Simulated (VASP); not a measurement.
# LaGa2 (P6/mmm) in VASP: a series of runs

LaGa2 is run at these levels: PBEsol; tasks: single point, relaxation of cell and atoms.

All numbers are computed with VASP 6.6.1; they aren't measurements. Logs are shortened: lines on timing, memory, paths and dates and some standing lists are left out, and cuts for length are marked.

### 1 The cell of the first run

It takes space group P6/mmm (No. 191, hexagonal). Conventional cell: a = 4.273 Å, b = 4.273 Å, c = 4.380 Å, α = 90.00°, β = 90.00°, γ = 120.00°. Within 4.4 Å of La (site symmetry 6/mmm) lie 12 Ga at 3.30 Å and 8 La at 4.27 to 4.38 Å. Ga (site symmetry -6m2) has 3 Ga at 2.47 Å and 6 La at 3.30 Å within 3.3 Å.

### 2 Single point, PBEsol

INCAR

```
PREC = Accurate
ENCUT = 520
EDIFF = 1E-7
ISMEAR = 0
SIGMA = 0.15
LREAL = F
LASPH = T
NELM = 100
ALGO = Normal
ISIF = 2
LWAVE = F
LCHARG = F
GGA = PS
NBANDS = 66
```

KPOINTS

```
regular mesh
0
Gamma
  10 10 3
```

POSCAR

```
LaGa2
1.0
   -4.2732645375      0.0000000000      0.0000000000
   -2.1366322688     -3.7007556466      0.0000000000
    0.0000000000      0.0000000000     13.1396723144
La Ga
3 6
Direct
    0.0000000000      0.0000000000      0.0000000000
    0.0000000000      0.0000000000      0.3333333333
    0.0000000000      0.0000000000      0.6666666667
    0.3333333333      0.3333333333      0.1666666667
    0.3333333333      0.3333333333      0.5000000000
    0.3333333333      0.3333333333      0.8333333333
    0.6666666667      0.6666666667      0.1666666667
    0.6666666667      0.6666666667      0.5000000000
    0.6666666667      0.6666666667      0.8333333333
```

Potentials or basis: VASP PAW PBE potentials, release 64 (La, Ga_d).

Started as:

```
cat potpaw_PBE.64/La/POTCAR potpaw_PBE.64/Ga_d/POTCAR > POTCAR
mpirun -np 1 vasp_std > vasp.out
```

OUTCAR:

```text
PREC = Accurate
   ENCUT = 520
   EDIFF = 1E-7
   ISMEAR = 0
   LREAL = F
   LASPH = T
   NELM = 100
   ISIF = 2
   GGA = PS

 ion  position               nearest neighbor table
   1  0.000  0.000  0.000-   4 3.30   6 3.30   7 3.30   9 3.30   7 3.30   9 3.30   4 3.30   6 3.30
                             4 3.30   6 3.30   7 3.30   9 3.30
   2  0.000  0.000  0.333-   4 3.30   7 3.30   7 3.30   4 3.30   4 3.30   7 3.30   5 3.30   8 3.30
                             8 3.30   5 3.30   8 3.30   5 3.30
   3  0.000  0.000  0.667-   6 3.30   9 3.30   9 3.30   6 3.30   6 3.30   9 3.30   8 3.30   5 3.30
                             5 3.30   8 3.30   5 3.30   8 3.30
   4  0.333  0.333  0.167-   7 2.47   7 2.47   7 2.47   2 3.30   2 3.30   2 3.30   1 3.30   1 3.30
                             1 3.30
   5  0.333  0.333  0.500-   8 2.47   8 2.47   8 2.47   3 3.30   2 3.30   3 3.30   2 3.30   3 3.30
                             2 3.30
   6  0.333  0.333  0.833-   9 2.47   9 2.47   9 2.47   3 3.30   3 3.30   3 3.30   1 3.30   1 3.30
                             1 3.30
   7  0.667  0.667  0.167-   4 2.47   4 2.47   4 2.47   2 3.30   2 3.30   2 3.30   1 3.30   1 3.30
                             1 3.30
   8  0.667  0.667  0.500-   5 2.47   5 2.47   5 2.47   3 3.30   2 3.30   2 3.30   3 3.30   2 3.30
                             3 3.30
   9  0.667  0.667  0.833-   6 2.47   6 2.47   6 2.47   3 3.30   3 3.30   3 3.30   1 3.30   1 3.30
                             1 3.30

  LATTYP: Found a hexagonal cell.
 ALAT       =     4.2732645376
 C/A-ratio  =     3.0748558155

  Lattice vectors:

 A1 = (   2.1366322688,   3.7007556466,   0.0000000000)
 A2 = (  -4.2732645375,   0.0000000000,   0.0000000000)
 A3 = (   0.0000000000,   0.0000000000,  13.1396723144)

Analysis of symmetry for initial positions (statically):
=====================================================================
 Subroutine PRICEL returns following result:

  LATTYP: Found a hexagonal cell.
 ALAT       =     4.2732645376
 C/A-ratio  =     1.0249519384

  Lattice vectors:

 A1 = (   2.1366322688,   3.7007556466,   0.0000000000)
 A2 = (  -4.2732645375,   0.0000000000,   0.0000000000)
 A3 = (   0.0000000000,   0.0000000000,   4.3798907710)

   3 primitive cells build up your supercell.

 Routine SETGRP: Setting up the symmetry group for a
 hexagonal supercell.

 Subroutine GETGRP returns: Found 24 space group operations
 (whereof 24 operations were pure point group operations)
 out of a pool of 24 trial point group operations.

The static configuration has the point symmetry D_6h.

Analysis of symmetry for dynamics (positions and initial velocities):
=====================================================================
 Subroutine PRICEL returns following result:

  LATTYP: Found a hexagonal cell.
 ALAT       =     4.2732645376
 C/A-ratio  =     1.0249519384

  Lattice vectors:

 A1 = (   2.1366322688,   3.7007556466,   0.0000000000)
 A2 = (  -4.2732645375,   0.0000000000,   0.0000000000)
 A3 = (   0.0000000000,   0.0000000000,   4.3798907710)

   3 primitive cells build up your supercell.

 Routine SETGRP: Setting up the symmetry group for a
 hexagonal supercell.

 Subroutine GETGRP returns: Found 24 space group operations
 (whereof 24 operations were pure point group operations)
 out of a pool of 24 trial point group operations.

The dynamic configuration has the point symmetry D_6h.

 Subroutine INISYM returns: Found 24 space group operations
 (whereof 24 operations are pure point group operations),
 and found     3 'primitive' translations

----------------------------------------------------------------------------------------

                                     Primitive cell

  volume of cell :      69.2649

  direct lattice vectors                    reciprocal lattice vectors
     2.136632269  3.700755647  0.000000000     0.000000000  0.270215085  0.000000000
    -4.273264538  0.000000000  0.000000000    -0.234013128  0.135107542  0.000000000
     0.000000000  0.000000000  4.379890771     0.000000000  0.000000000  0.228316196

  length of vectors
     4.273264538  4.273264538  4.379890771     0.270215085  0.270215085  0.228316196

  position of ions in fractional coordinates (direct lattice)
     0.000000000  0.000000000  0.000000000
     0.666666667  0.333333333  0.500000000
     0.333333333  0.666666667  0.500000000

  ion indices of the primitive-cell ions
   primitive index   ion index
                 1           1
                 2           4
                 3           7

----------------------------------------------------------------------------------------

 KPOINTS: regular mesh

Automatic generation of k-mesh.
 Grid dimensions read from file:
 generate k-points for:   10   10    3

 Generating k-lattice:

  Cartesian coordinates                     Fractional coordinates (reciprocal lattice)
    -0.023401313  0.013510754  0.000000000     0.100000000  0.000000000  0.000000000
     0.000000000 -0.027021508  0.000000000     0.000000000  0.100000000  0.000000000
     0.000000000  0.000000000  0.025368466     0.000000000  0.000000000  0.333333333

  Length of vectors
     0.027021508  0.027021508  0.025368466

  Shift w.r.t. Gamma in fractional coordinates (k-lattice)
     0.000000000  0.000000000  0.000000000

 Subroutine IBZKPT returns following result:
 ===========================================

 Found     28 irreducible k-points:

 Following reciprocal coordinates:
            Coordinates               Weight
  0.000000  0.000000  0.000000      1.000000
  0.100000 -0.000000  0.000000      6.000000
  0.200000 -0.000000  0.000000      6.000000
  0.300000 -0.000000  0.000000      6.000000
  0.400000 -0.000000  0.000000      6.000000
  0.500000 -0.000000  0.000000      3.000000
[... 16 lines left out ...]
  0.400000  0.100000  0.333333     24.000000
  0.500000  0.100000  0.333333     24.000000
 [... further k-points ...]
   k-points           NKPTS =     28   k-points in BZ     NKDIM =     28   number of bands    NBANDS=     66
   number of dos      NEDOS =    301   number of ions     NIONS =      9
   total plane-waves  NPLWV = 100352
   dimension x,y,z NGX =    32 NGY =   32 NGZ =   98
   dimension x,y,z NGXF=    64 NGYF=   64 NGZF=  196
   ions per type =               3   6
   NGX,Y,Z   is equivalent  to a cutoff of  12.45, 12.45, 12.40 a.u.
   NGXF,Y,Z  is equivalent  to a cutoff of  24.90, 24.90, 24.80 a.u.
 SYSTEM =  unknown system
   PREC   = accura    normal or accurate (medium, high low for compatibility)
   ISTART =      0    job   : 0-new  1-cont  2-samecut
   ICHARG =      2    charge: 1-file 2-atom 10-const
   ISPIN  =      1    spin polarized calculation?
   LNONCOLLINEAR =      F non collinear calculations
   LSORBIT =      F    spin-orbit coupling
   LASPH  =      T    aspherical Exc in radial PAW
   ENCUT  =  520.0 eV  38.22 Ry    6.18 a.u.   7.95  7.95 24.43*2*pi/ulx,y,z
   NELM   =    100;   NELMIN=  2; NELMDL= -5     # of ELM steps
   EDIFF  = 0.1E-06   stopping-criterion for ELM
   LREAL  =      F    real-space projection
   EDIFFG = 0.1E-05   stopping-criterion for IOM
   NSW    =      0    number of steps for IOM
   IBRION =     -1    ionic relax: 0-MD 1-quasi-New 2-CG
   NFREE  =      0    steps in history (QN), initial steepest desc. (CG)
   ISIF   =      2    stress and relaxation
   ISYM   =      2    0-nonsym 1-usesym 2-fastsym
   POTIM  = 0.5000    time-step for ionic-motion
   TEBEG  =    0.0;   TEEND  =   0.0 temperature during run
   PSTRESS=    0.0 pullay stress
   NELECT =     111.0000    total number of electrons
   NUPDOWN=      -1.0000    fix difference up-down
   EMIN   =  10.00;   EMAX   =-10.00  energy-range for DOS
   EFERMI =   0.00;   METHOD = LEGACY
   ISMEAR =     0;   SIGMA  =   0.15  broadening in eV -4-tet -1-fermi 0-gaus
   EFERMI_NEDOS =   21; number of points for ismear=-14 and -15
   IALGO  =     38    algorithm
   IMIX   =      4    mixing-type and parameters
     AMIX     =   0.40;   BMIX     =  1.00
     AMIX_MAG =   1.60;   BMIX_MAG =  1.00
  volume/ion in A,a.u.               =      23.09       155.81
  Fermi-wavevector in a.u.,A,eV,Ry     =   1.328325  2.510170 24.006752  1.764447
  Thomas-Fermi vector in A             =   2.457571
   LORBIT       =      0    0 simple, 1 ext, 2 COOP (PROOUT), +10 PAW based schemes
   GGA     = PS    functional components
   LHFCALC =     F    Hartree Fock is set to
   AEXX    =    0.0000 exact exchange contribution
   IVDW    =     0    specifies the selected vdW correction
   LEPSILON=     F    determine dielectric tensor
   LRPA    =     F    only Hartree local field effects (RPA)
 non-spin polarized calculation
 Gauss-broadening in eV      SIGMA  =   0.15
  energy-cutoff  :      520.00
  volume of cell :      207.79
 maximum number of plane-waves:      5632
   NGX = 15   NGY = 15   NGZ = 49

 number of electron     111.0000032 magnetization

 Free energy of the ion-electron system (eV)
  ---------------------------------------------------
  ext. energy  EPLUGINS =         0.00000000
  ---------------------------------------------------
  free energy    TOTEN  =       -42.67945756 eV

  energy without entropy =      -42.62502411  energy(sigma->0) =      -42.65224083

 E-fermi :   6.7162     XC(G=0): -10.7226

 val. band max:        6.7000058360   @ k =   0.2000   0.1000   0.0000
 cond. band min:       6.7190951892   @ k =   0.0000   0.0000   0.0000
 fundamental gap:      0.0190893532
 Fermi energy:         6.7161798071

 k-point     1 :       0.0000    0.0000    0.0000
  band No.  band energies     occupation
      1     -25.6097      2.00000
      2     -25.6001      2.00000
      3     -25.6000      2.00000
      4      -9.6271      2.00000
      5      -9.6271      2.00000
      6      -9.3505      2.00000
[... 58 lines left out ...]
     65       8.7888      0.00000
     66       8.8049      0.00000

 k-point     2 :       0.1000   -0.0000    0.0000
  band No.  band energies     occupation
      1     -25.6069      2.00000
      2     -25.5974      2.00000
      3     -25.5974      2.00000
      4      -9.6153      2.00000
      5      -9.6152      2.00000
      6      -9.3490      2.00000
[... 1576 lines left out ...]
     65       9.0432      0.00000
     66       9.1112      0.00000

 [... further k-points ...]

------------------------ aborting loop because EDIFF is reached ----------------------------------------

  FORCE on cell =-STRESS in cart. coord.  units (eV):
  Direction    XX          YY          ZZ          XY          YZ          ZX
  --------------------------------------------------------------------------------------
  -------------------------------------------------------------------------------------
  Total       -0.0247348     -0.0247348     -0.0341073     -0.0000000      0.0000000      0.0000000
  in kB       -0.1907145     -0.1907145     -0.2629805     -0.0000000      0.0000000      0.0000000
  external PRESSURE =      -0.2148031 kB  Pullay stress =       0.0000000 kB

 VOLUME and BASIS-vectors are now :
 -----------------------------------------------------------------------------
  energy-cutoff  :      520.00
  volume of cell :      207.79
      direct lattice vectors                 reciprocal lattice vectors
    -4.273264538  0.000000000  0.000000000    -0.234013128  0.135107542  0.000000000
    -2.136632269 -3.700755647  0.000000000     0.000000000 -0.270215085  0.000000000
     0.000000000  0.000000000 13.139672314     0.000000000  0.000000000  0.076105399

 POSITION                                       TOTAL-FORCE (eV/Angst)
 -----------------------------------------------------------------------------------
      0.00000      0.00000      0.00000        -0.000000     -0.000000     -0.000000
      0.00000      0.00000      4.37989        -0.000000     -0.000000     -0.000000
      0.00000      0.00000      8.75978        -0.000000     -0.000000      0.000000
     -2.13663     -1.23359      2.18995         0.000000      0.000000     -0.000000
     -2.13663     -1.23359      6.56984         0.000000      0.000000     -0.000000
     -2.13663     -1.23359     10.94973         0.000000      0.000000     -0.000000
     -4.27326     -2.46717      2.18995        -0.000000     -0.000000      0.000000
     -4.27326     -2.46717      6.56984         0.000000     -0.000000     -0.000000
     -4.27326     -2.46717     10.94973        -0.000000     -0.000000     -0.000000
 -----------------------------------------------------------------------------------
    total drift:                               -0.000000     -0.000000      0.000000

  FREE ENERGIE OF THE ION-ELECTRON SYSTEM (eV)
  ---------------------------------------------------
  free  energy   TOTEN  =       -42.6794575591 eV

  energy  without entropy=      -42.6250241091  energy(sigma->0) =      -42.65224083
```

It took 8.7 min on 1 thread of Intel Xeon Platinum 8488C (Sapphire Rapids), shared host; peak memory 0.48 GiB.

What came out:

```yaml
Free_energy: -42.6795 eV
Pressure: 0.0 GPa
Band_gap_on_the_k_mesh: zero (an odd number of electrons rules out a gap without spin polarisation)
```

Levels at points of the mesh, in eV from the Fermi level:
```tsv
k point	band 54	band 55	band 56	band 57	band 58	band 59
(0.00, 0.00, 0.00)	0.00	0.04	0.56	1.19	1.19	1.27
(0.50, 0.00, 0.00)	-0.83	-0.70	-0.29	-0.29	1.16	1.16
```

Caveat: the PAW data sets were made with another functional, which shifts forces and pressure a little; spin-orbit coupling is left out, which moves the levels of the heavy elements.

### 3 Single point, PBEsol

INCAR

```
  ALGO = Normal
  EDIFF = 1E-6
  ENCUT = 520
  GGA = PS
  ISIF = 2
  ISMEAR = 0
  LASPH = True
  LCHARG = False
  LREAL = False
  LWAVE = False
  NBANDS = 26
  NELM = 100
  PREC = Accurate
  SIGMA = 0.1
```

KPOINTS

```
k-points
0
Gamma
  12 12 10
```

POSCAR

```
LaGa2
1.0
    4.2732645375      0.0000000000      0.0000000000
   -2.1366322688      3.7007556466      0.0000000000
    0.0000000000      0.0000000000      4.3798907715
La Ga
1 2
Direct
    0.0000000000      0.0000000000      0.0000000000
    0.3333333333      0.6666666667      0.5000000000
    0.6666666667      0.3333333333      0.5000000000
```

Potentials or basis: VASP PAW PBE potentials, release 64 (La, Ga_d).

Started as:

```
cat potpaw_PBE.64/La/POTCAR potpaw_PBE.64/Ga_d/POTCAR > POTCAR
mpirun -np 1 vasp_std > vasp.out
```

Run time: 2.5 min. Hardware: 1 thread of Intel Xeon Platinum 8488C (Sapphire Rapids), shared host; peak memory 0.35 GiB.

The run converged. Its results:

* Free energy: -14.2206 eV
* Pressure: 0.0 GPa
* Band gap on the k mesh: zero (an odd number of electrons rules out a gap without spin polarisation)

Levels at points of the mesh, in eV from the Fermi level:
```
           k point  band 16  band 17  band 18  band 19  band 20  band 21  band 22  band 23
(0.00, 0.00, 0.00)    -0.62    -0.62    -0.25     0.06     0.58     2.09     2.09     2.37
(0.50, 0.00, 0.00)    -5.91    -0.85    -0.81    -0.68     1.70     2.17     2.32     2.52
(0.00, 0.00, 0.50)    -3.39     0.41     0.41     1.03     1.03     1.80     1.80     1.83
(0.50, 0.00, 0.50)    -4.76    -1.95    -1.39    -0.10     1.72     2.34     2.41     2.45
```

Caveat: the PAW data sets were made with another functional, which shifts forces and pressure a little; spin-orbit coupling is left out, which moves the levels of the heavy elements.

(Part 1 of 2 ends here.)

The gap in the log of VASP goes by the Fermi energy; the results here count the filled bands.